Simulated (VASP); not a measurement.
Calculation: PBE GGA, VASP's PBE PAW potentials (set 64) (plane waves; VASP).

A VASP calculation is set up with these files.

**INCAR**
```
ALGO=Normal
EDIFF=1E-6
ENCUT=300
GGA=PE
ISIF=2
ISMEAR=0
ISPIN=2
LASPH=T
LCHARG=F
LMAXMIX=4
LORBIT=11
LREAL=F
LWAVE=F
MAGMOM=2*0.0 2.0
NELM=100
PREC=Accurate
SIGMA=0.05
SYSTEM=Si2Ni
```

**KPOINTS**
```
Automatic mesh
0
Gamma
9 9 9
0 0 0
```

POSCAR:
```
Si2Ni
1
    0.0000000000     2.7030000000     2.7030000000
    2.7030000000     0.0000000000     2.7030000000
    2.7030000000     2.7030000000     0.0000000000
Si Ni
2 1
Direct
  0.2481820000   0.2511570000   0.2436610000
  0.7563290000   0.7528560000   0.7595150000
 -0.0045110000  -0.0040130000  -0.0031760000
```

POTCAR, in this order: Si Ni (PBE.64 set). Program: vasp_std.

The run wrote:

File OSZICAR:
```
       N       E                     dE             d eps       ncg     rms          rms(c)
DAV:   1     0.478231767632E+02    0.47823E+02   -0.53928E+03 20988   0.809E+02
DAV:   2    -0.165083971001E+02   -0.64332E+02   -0.59889E+02 22012   0.188E+02
DAV:   3    -0.188059940537E+02   -0.22976E+01   -0.22521E+01 26576   0.389E+01
DAV:   4    -0.188409920114E+02   -0.34998E-01   -0.34958E-01 23838   0.492E+00
DAV:   5    -0.188417879280E+02   -0.79592E-03   -0.79583E-03 26598   0.735E-01    0.187E+01
DAV:   6    -0.237510648836E+02   -0.49093E+01   -0.46712E+01 21996   0.158E+02    0.239E+01
DAV:   7    -0.173881707315E+02    0.63629E+01   -0.14412E+01 25276   0.100E+02    0.370E+00
DAV:   8    -0.173713096670E+02    0.16861E-01   -0.18796E+00 29284   0.205E+01    0.276E+00
DAV:   9    -0.173224553931E+02    0.48854E-01   -0.28582E-01 24784   0.108E+01    0.635E-01
DAV:  10    -0.173196481083E+02    0.28073E-02   -0.11732E-02 27090   0.212E+00    0.308E-01
DAV:  11    -0.173195554868E+02    0.92622E-04   -0.17267E-03 31256   0.617E-01    0.182E-01
DAV:  12    -0.173196107332E+02   -0.55246E-04   -0.14239E-04 22996   0.146E-01    0.568E-02
DAV:  13    -0.173196277926E+02   -0.17059E-04   -0.19694E-05 25100   0.394E-02    0.150E-02
DAV:  14    -0.173196318566E+02   -0.40639E-05   -0.52122E-06 22626   0.307E-02    0.923E-03
DAV:  15    -0.173196320308E+02   -0.17421E-06   -0.10191E-06 19622   0.124E-02
   1 F= -.17319632E+02 E0= -.17319180E+02  d E =-.903375E-03  mag=     0.0000
```

OUTCAR:
```
------------------------ aborting loop because EDIFF is reached ----------------------------------------
  FORCE on cell =-STRESS in cart. coord.  units (eV):
  Direction    XX          YY          ZZ          XY          YZ          ZX
  --------------------------------------------------------------------------------------
  Total        0.9761446      1.0015756      0.9472212      0.2849046      0.4289440      0.5517194
  in kB       39.5964821     40.6280710     38.4232307     11.5569132     17.3997531     22.3800304
  external PRESSURE =      39.5492613 kB  Pullay stress =       0.0000000 kB
  volume of cell :       39.50
      direct lattice vectors                 reciprocal lattice vectors
     0.000000000  2.703000000  2.703000000    -0.184979652  0.184979652  0.184979652
     2.703000000  0.000000000  2.703000000     0.184979652 -0.184979652  0.184979652
     2.703000000  2.703000000  0.000000000     0.184979652  0.184979652 -0.184979652
 POSITION                                       TOTAL-FORCE (eV/Angst)
 -----------------------------------------------------------------------------------
      1.33749      1.32945      1.34971         0.113534      0.204432     -0.029929
      4.08794      4.09733      4.07933        -0.470279     -0.568849     -0.387184
      5.38657      5.38522      5.38296         0.356745      0.364417      0.417112
 -----------------------------------------------------------------------------------
    total drift:                                0.000257      0.000227      0.000250
  FREE ENERGIE OF THE ION-ELECTRON SYSTEM (eV)
  ---------------------------------------------------
  free  energy   TOTEN  =       -17.3196320308 eV

  energy  without entropy=      -17.3187286553  energy(sigma->0) =      -17.31918034

 total charge

# of ion       s       p       d       tot
------------------------------------------
    1        0.746   0.848   0.000   1.594
    2        0.747   0.849   0.000   1.596
    3        0.562   0.799   8.440   9.801
--------------------------------------------------
tot          2.055   2.496   8.440  12.991

 magnetization (x)

# of ion       s       p       d       tot
------------------------------------------
    1        0.000  -0.000   0.000  -0.000
    2        0.000  -0.000   0.000  -0.000
    3       -0.000  -0.000   0.000   0.000
--------------------------------------------------
tot         -0.000  -0.000   0.000   0.000
```
(Selected blocks of OUTCAR.)

**OUTCAR**
```
 val. band max:       10.4495874189   @ k =   0.1111   0.3333   0.3333

 cond. band min:      10.4567977329   @ k =   0.3333   0.1111   0.3333


 Fermi energy:        10.4530193889

 spin component 1

 k-point     1 :       0.0000    0.0000    0.0000
  band No.  band energies     occupation
      1      -3.4050      1.00000
      2       5.1937      1.00000
      3       5.2555      1.00000
      4       5.2935      1.00000
      5       6.9431      1.00000
      6       6.9480      1.00000
      7      10.1518      1.00000
      8      12.1232      0.00000
      9      12.1273      0.00000
     10      12.1506      0.00000
     11      12.5283      0.00000
     12      12.8260      0.00000
     13      12.9192      0.00000
     14      15.0156      0.00000

 k-point     2 :       0.1111    0.0000    0.0000
  band No.  band energies     occupation
      1      -3.2227      1.00000
      2       4.8867      1.00000
      3       5.2662      1.00000
      4       5.3259      1.00000
      5       6.9113      1.00000
      6       6.9192      1.00000
      7       9.7687      1.00000
      8      11.0166      0.00000
      9      11.3950      0.00000
     10      11.5168      0.00000
     11      13.2850      0.00000
     12      13.4382      0.00000
     13      14.4035      0.00000
     14      14.5676      0.00000

 k-point     3 :       0.0000    0.1111    0.0000
  band No.  band energies     occupation
      1      -3.2223      1.00000
      2       4.8742      1.00000
      3       5.2714      1.00000
      4       5.3401      1.00000
      5       6.9122      1.00000
      6       6.9146      1.00000
      7       9.7575      1.00000
      8      10.9949      0.00000
      9      11.3959      0.00000
     10      11.5144      0.00000
     11      13.3260      0.00000
     12      13.4919      0.00000
     13      14.3548      0.00000
     14      14.5167      0.00000

...
```

At this cut-off the stress carries a Pulay error, which pulls relaxed volumes low.

The structure comes from a measured Si2Ni entry (Fm-3m) of the Crystallography Open Database, whose conditions weren't checked. The cell was not relaxed at this level, atoms are displaced from their ideal sites.
